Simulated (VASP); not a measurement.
# CsCrCl3 (Pm-3m) in VASP: single point with PBE+U

Aim: the single point of CsCrCl3 with PBE+U.

Everything below comes from runs of VASP 6.6.1. Logs are shortened: lines on timing, memory, paths and dates and some standing lists are left out, and cuts for length are marked.

### Step 1. The cell of the first run

The structure is cubic, space group Pm-3m (No. 221). The conventional cell has a = 5.012 Å, b = 5.012 Å, c = 5.012 Å, α = 90.00°, β = 90.00°, γ = 90.00°. Cr (site symmetry m-3m) has 6 Cl at 2.51 Å within 3.3 Å. Within 3.3 Å of Cl (site symmetry 4/mmm) lie 2 Cr at 2.51 Å. Within 4.7 Å of Cs (site symmetry m-3m) lie 12 Cl at 3.54 Å and 8 Cr at 4.34 Å.

### Step 2. Single point, PBE+U, collinear spin, ferromagnetic start

The input, POSCAR:

```
CsCrCl3
1.0
    5.0116054500      0.0000000000      0.0000000000
    0.0000000000      5.0116054500      0.0000000000
    0.0000000000      0.0000000000      5.0116054500
Cr Cl Cs
1 3 1
Direct
    0.0000000000      0.0000000000      0.0000000000
    0.5000000000      0.0000000000      0.0000000000
    0.0000000000      0.5000000000      0.0000000000
    0.0000000000      0.0000000000      0.5000000000
    0.5000000000      0.5000000000      0.5000000000
```

The input, INCAR.step1:

```
SYSTEM = CsCrCl3
  ALGO = Normal
  EDIFF = 1E-6
  ENCUT = 400
  GGA = PE
  GGA_COMPAT = .False.
  ISIF = 2
  ISMEAR = -1
  ISPIN = 2
  LASPH = .True.
  LCHARG = .True.
  LDAU = .True.
  LDAUJ = 0 0 0
  LDAUL = 2 -1 -1
  LDAUPRINT = 1
  LDAUTYPE = 2
  LDAUU = 3.61 0 0
  LMAXMIX = 4
  LORBIT = 11
  LREAL = .False.
  LWAVE = .False.
  MAGMOM = 4 0 0 0 0
  NBANDS = 33
  NEDOS = 2001
  NELM = 200
  PREC = Accurate
  SIGMA = 0.1
```

The input, KPOINTS.step1:

```
k-points
0
Gamma
  5 5 5
  0 0 0
```

The input, INCAR.step2:

```
SYSTEM = CsCrCl3
  ALGO = Normal
  EDIFF = 1E-6
  ENCUT = 400
  GGA = PE
  GGA_COMPAT = .False.
  ICHARG = 11
  ISIF = 2
  ISMEAR = -5
  ISPIN = 2
  LASPH = .True.
  LCHARG = .False.
  LDAU = .True.
  LDAUJ = 0 0 0
  LDAUL = 2 -1 -1
  LDAUPRINT = 1
  LDAUTYPE = 2
  LDAUU = 3.61 0 0
  LMAXMIX = 4
  LORBIT = 11
  LREAL = .False.
  LWAVE = .False.
  MAGMOM = 4 0 0 0 0
  NBANDS = 33
  NEDOS = 2001
  NELM = 200
  PREC = Accurate
  SIGMA = 0.1
```

The input, KPOINTS.step2:

```
k-points
0
Gamma
  8 8 8
  0 0 0
```

Potentials or basis: VASP PAW PBE potentials, release 64 (Cr_pv, Cl, Cs_sv).

Launch:

```bash
cat potpaw_PBE.64/Cr_pv/POTCAR potpaw_PBE.64/Cl/POTCAR potpaw_PBE.64/Cs_sv/POTCAR > POTCAR
cp INCAR.step1 INCAR
cp KPOINTS.step1 KPOINTS
mpirun -np 1 vasp_std > vasp.out
cp INCAR.step2 INCAR
cp KPOINTS.step2 KPOINTS
mpirun -np 1 vasp_std > vasp.out
```

OUTCAR:

```text
SYSTEM = CsCrCl3
   EDIFF = 1E-6
   ENCUT = 400
   GGA = PE
   ICHARG = 11
   ISIF = 2
   ISMEAR = -5
   ISPIN = 2
   LASPH = .True.
   LORBIT = 11
   LREAL = .False.
   NELM = 200
   PREC = Accurate

 ion  position               nearest neighbor table
   1  0.000  0.000  0.000-   2 2.51   3 2.51   4 2.51   4 2.51   3 2.51   2 2.51
   2  0.500  0.000  0.000-   1 2.51   1 2.51
   3  0.000  0.500  0.000-   1 2.51   1 2.51
   4  0.000  0.000  0.500-   1 2.51   1 2.51
   5  0.500  0.500  0.500-

  LATTYP: Found a simple cubic cell.
 ALAT       =     5.0116054500

  Lattice vectors:

 A1 = (   5.0116054500,   0.0000000000,   0.0000000000)
 A2 = (   0.0000000000,   5.0116054500,   0.0000000000)
 A3 = (   0.0000000000,   0.0000000000,   5.0116054500)

Analysis of symmetry for initial positions (statically):
=====================================================================
 Subroutine PRICEL returns:
 Original cell was already a primitive cell.

 Routine SETGRP: Setting up the symmetry group for a
 simple cubic supercell.

 Subroutine GETGRP returns: Found 48 space group operations
 (whereof 48 operations were pure point group operations)
 out of a pool of 48 trial point group operations.

The static configuration has the point symmetry O_h .

Analysis of symmetry for dynamics (positions and initial velocities):
=====================================================================
 Subroutine PRICEL returns:
 Original cell was already a primitive cell.

 Routine SETGRP: Setting up the symmetry group for a
 simple cubic supercell.

 Subroutine GETGRP returns: Found 48 space group operations
 (whereof 48 operations were pure point group operations)
 out of a pool of 48 trial point group operations.

The dynamic configuration has the point symmetry O_h .

Analysis of structural, dynamic, and magnetic symmetry:
=====================================================================
 Subroutine PRICEL returns:
 Original cell was already a primitive cell.

 Routine SETGRP: Setting up the symmetry group for a
 simple cubic supercell.

 Subroutine GETGRP returns: Found 48 space group operations
 (whereof 48 operations were pure point group operations)
 out of a pool of 48 trial point group operations.

The overall configuration has the point symmetry O_h .

 Subroutine INISYM returns: Found 48 space group operations
 (whereof 48 operations are pure point group operations),
 and found     1 'primitive' translations

----------------------------------------------------------------------------------------

                                     Primitive cell

  volume of cell :     125.8724

  direct lattice vectors                    reciprocal lattice vectors
     5.011605450  0.000000000  0.000000000     0.199536857  0.000000000  0.000000000
     0.000000000  5.011605450  0.000000000     0.000000000  0.199536857  0.000000000
     0.000000000  0.000000000  5.011605450     0.000000000  0.000000000  0.199536857

  length of vectors
     5.011605450  5.011605450  5.011605450     0.199536857  0.199536857  0.199536857

  position of ions in fractional coordinates (direct lattice)
     0.000000000  0.000000000  0.000000000
     0.500000000  0.000000000  0.000000000
     0.000000000  0.500000000  0.000000000
     0.000000000  0.000000000  0.500000000
[... 88 lines left out ...]
   NFREE  =      0    steps in history (QN), initial steepest desc. (CG)
   ISIF   =      2    stress and relaxation
   ISYM   =      2    0-nonsym 1-usesym 2-fastsym
   POTIM  = 0.5000    time-step for ionic-motion
   TEBEG  =    0.0;   TEEND  =   0.0 temperature during run
   PSTRESS=    0.0 pullay stress
   NELECT =      42.0000    total number of electrons
   NUPDOWN=      -1.0000    fix difference up-down
   EMIN   =  10.00;   EMAX   =-10.00  energy-range for DOS
   EFERMI =   0.00;   METHOD = LEGACY
   ISMEAR =    -5;   SIGMA  =   0.10  broadening in eV -4-tet -1-fermi 0-gaus
   EFERMI_NEDOS =   21; number of points for ismear=-14 and -15
   IALGO  =     38    algorithm
   IMIX   =      4    mixing-type and parameters
     AMIX     =   0.40;   BMIX     =  1.00
     AMIX_MAG =   1.60;   BMIX_MAG =  1.00
  volume/ion in A,a.u.               =      25.17       169.89
  Fermi-wavevector in a.u.,A,eV,Ry     =   1.135484  2.145754 17.542320  1.289324
  Thomas-Fermi vector in A             =   2.272189
   LORBIT       =     11    0 simple, 1 ext, 2 COOP (PROOUT), +10 PAW based schemes
 LDA+U is selected, type is set to LDAUTYPE =  2
   angular momentum for each species LDAUL =     2   -1   -1
   U (eV)           for each species LDAUU =   3.6  0.0  0.0
   J (eV)           for each species LDAUJ =   0.0  0.0  0.0
   GGA     = PE    functional components
   LHFCALC =     F    Hartree Fock is set to
   AEXX    =    0.0000 exact exchange contribution
   IVDW    =     0    specifies the selected vdW correction
   LEPSILON=     F    determine dielectric tensor
   LRPA    =     F    only Hartree local field effects (RPA)
 spin polarized calculation
 Fermi weights with tetrahedron method with Bloechl corrections
  energy-cutoff  :      400.00
  volume of cell :      125.87
 maximum number of plane-waves:      2320
 NGX is ok and might be reduce to    36

atom =   1  type =  1  l = 2

 onsite density matrix

spin component  1

  0.9228 -0.0000  0.0000  0.0000 -0.0000
 -0.0000  0.9228 -0.0000 -0.0000  0.0000
  0.0000 -0.0000  0.5951  0.0000  0.0000
  0.0000 -0.0000  0.0000  0.9228 -0.0000
 -0.0000  0.0000  0.0000 -0.0000  0.5951

spin component  2

  0.0149  0.0000 -0.0000 -0.0000  0.0000
  0.0000  0.0149 -0.0000 -0.0000  0.0000
 -0.0000 -0.0000  0.0657 -0.0000  0.0000
 -0.0000 -0.0000 -0.0000  0.0149 -0.0000
  0.0000  0.0000  0.0000 -0.0000  0.0657

 occupancies and eigenvectors

  o =  0.0149  v =  0.0000  0.0000  0.0000  0.0000  0.0000  0.0000 -0.9997  0.0000  0.0243  0.0000      0.0000  0.0000  0.0000  0.0000  0.0000  0.0000  0.0000  0.0000  0.0000  0.0000
  o =  0.0149  v =  0.0000  0.0000  0.0000  0.0000  0.0000  0.0000  0.0243 -0.0000  0.9997  0.0000      0.0000  0.0000  0.0000  0.0000  0.0000  0.0000  0.0000  0.0000  0.0000  0.0000
  o =  0.0149  v =  0.0000  0.0000  0.0000  0.0000  0.0000  1.0000  0.0000  0.0000  0.0000  0.0000      0.0000  0.0000  0.0000  0.0000  0.0000  0.0000  0.0000  0.0000  0.0000  0.0000
  o =  0.0657  v =  0.0000  0.0000  0.0000  0.0000  0.0000  0.0000  0.0000 -0.0000 -0.0000  1.0000      0.0000  0.0000  0.0000  0.0000  0.0000  0.0000  0.0000  0.0000  0.0000  0.0000
  o =  0.0657  v =  0.0000  0.0000  0.0000  0.0000  0.0000  0.0000  0.0000  1.0000  0.0000  0.0000      0.0000  0.0000  0.0000  0.0000  0.0000  0.0000  0.0000  0.0000  0.0000  0.0000
  o =  0.5951  v =  0.0000 -0.0000 -1.0000 -0.0000  0.0000  0.0000  0.0000  0.0000  0.0000  0.0000      0.0000  0.0000  0.0000  0.0000  0.0000  0.0000  0.0000  0.0000  0.0000  0.0000
  o =  0.5951  v =  0.0000  0.0000  0.0000  0.0000  1.0000  0.0000  0.0000  0.0000  0.0000  0.0000      0.0000  0.0000  0.0000  0.0000  0.0000  0.0000  0.0000  0.0000  0.0000  0.0000
  o =  0.9228  v =  1.0000  0.0000  0.0000  0.0000  0.0000  0.0000  0.0000  0.0000  0.0000  0.0000      0.0000  0.0000  0.0000  0.0000  0.0000  0.0000  0.0000  0.0000  0.0000  0.0000
  o =  0.9228  v =  0.0000 -0.6089  0.0000  0.7933 -0.0000  0.0000  0.0000  0.0000  0.0000  0.0000      0.0000  0.0000  0.0000  0.0000  0.0000  0.0000  0.0000  0.0000  0.0000  0.0000
  o =  0.9228  v =  0.0000 -0.7933  0.0000 -0.6089  0.0000  0.0000  0.0000  0.0000  0.0000  0.0000      0.0000  0.0000  0.0000  0.0000  0.0000  0.0000  0.0000  0.0000  0.0000  0.0000

 number of electron      42.0000010 magnetization       4.0000006

 Free energy of the ion-electron system (eV)
  ---------------------------------------------------
  ext. energy  EPLUGINS =         0.00000000
  ---------------------------------------------------
  free energy    TOTEN  =       -21.19426738 eV

  energy without entropy =      -21.19426738  energy(sigma->0) =      -21.19426738

 E-fermi :   3.2703     XC(G=0):  -9.0850

 val. band max:        3.4324916169   @ k =   0.2500   0.2500   0.2500
 cond. band min:       3.2598539797   @ k =   0.3750   0.1250   0.0000
 fundamental gap:     -0.1726376372
 Fermi energy:         3.2702760865

 spin component 1

 k-point     1 :       0.0000    0.0000    0.0000
  band No.  band energies     occupation
      1     -40.7829      1.00000
      2     -40.7829      1.00000
      3     -40.7829      1.00000
      4     -17.5822      1.00000
      5     -12.6033      1.00000
      6     -11.8910      1.00000
[... 1721 lines left out ...]
     32      11.2893      0.00000
     33      11.7758      0.00000

 [... further k-points ...]

------------------------ aborting loop because EDIFF is reached ----------------------------------------

  FORCE on cell =-STRESS in cart. coord.  units (eV):
  Direction    XX          YY          ZZ          XY          YZ          ZX
  --------------------------------------------------------------------------------------
  -------------------------------------------------------------------------------------
  Total        1.9114500      1.9114500      1.9114500     -0.0000000     -0.0000000      0.0000000
  in kB       24.3300449     24.3300449     24.3300449     -0.0000000     -0.0000000      0.0000000
  external PRESSURE =      24.3300449 kB  Pullay stress =       0.0000000 kB

 VOLUME and BASIS-vectors are now :
 -----------------------------------------------------------------------------
  energy-cutoff  :      400.00
  volume of cell :      125.87
      direct lattice vectors                 reciprocal lattice vectors
     5.011605450  0.000000000  0.000000000     0.199536857  0.000000000  0.000000000
     0.000000000  5.011605450  0.000000000     0.000000000  0.199536857  0.000000000
     0.000000000  0.000000000  5.011605450     0.000000000  0.000000000  0.199536857

 POSITION                                       TOTAL-FORCE (eV/Angst)
 -----------------------------------------------------------------------------------
      0.00000      0.00000      0.00000         0.000000      0.000000      0.000000
      2.50580      0.00000      0.00000         0.000000      0.000000      0.000000
      0.00000      2.50580      0.00000         0.000000      0.000000      0.000000
      0.00000      0.00000      2.50580         0.000000      0.000000      0.000000
      2.50580      2.50580      2.50580         0.000000      0.000000      0.000000
 -----------------------------------------------------------------------------------
    total drift:                               -0.000000      0.000000     -0.000000

  FREE ENERGIE OF THE ION-ELECTRON SYSTEM (eV)
  ---------------------------------------------------
  free  energy   TOTEN  =       -21.1942673845 eV

  energy  without entropy=      -21.1942673845  energy(sigma->0) =      -21.19426738

 total charge

# of ion       s       p       d       tot
------------------------------------------
    1        0.179   6.145   4.117  10.442
    2        1.594   3.560   0.000   5.154
    3        1.594   3.560   0.000   5.154
    4        1.594   3.560   0.000   5.154
    5        1.844   4.720   0.032   6.596
--------------------------------------------------
tot          6.806  21.546   4.150  32.501

 magnetization (x)

# of ion       s       p       d       tot
------------------------------------------
    1        0.035   0.024   3.774   3.833
    2        0.003  -0.041   0.000  -0.038
    3        0.003  -0.041   0.000  -0.038
    4        0.003  -0.041   0.000  -0.038
    5        0.000   0.000   0.000   0.001
--------------------------------------------------
tot          0.043  -0.099   3.775   3.719
```

It took 2.8 min on 1 thread of Intel Xeon 8481C, shared host; peak memory 0.32 GiB.

Results:

```
Net moment                                            : 4.00 μB per cell
Site moments                                          : Cr +3.83; Cl -0.04; Cs +0.00 μB
Valence electrons inside the program's atomic spheres : Cr 10.44; Cl 5.15; Cs 6.60
```

Eigenvalues of the final occupation matrices:
```csv
site,spin,trace,eigenvalues
site 1 d,1,3.96,0.60 0.60 0.92 0.92 0.92
site 1 d,2,0.18,0.01 0.01 0.01 0.07 0.07
```

Caveat: spin-orbit coupling is left out, which moves the levels of the heavy elements; a cell with one magnetic atom can't hold antiferromagnetic order, which such compounds often take.
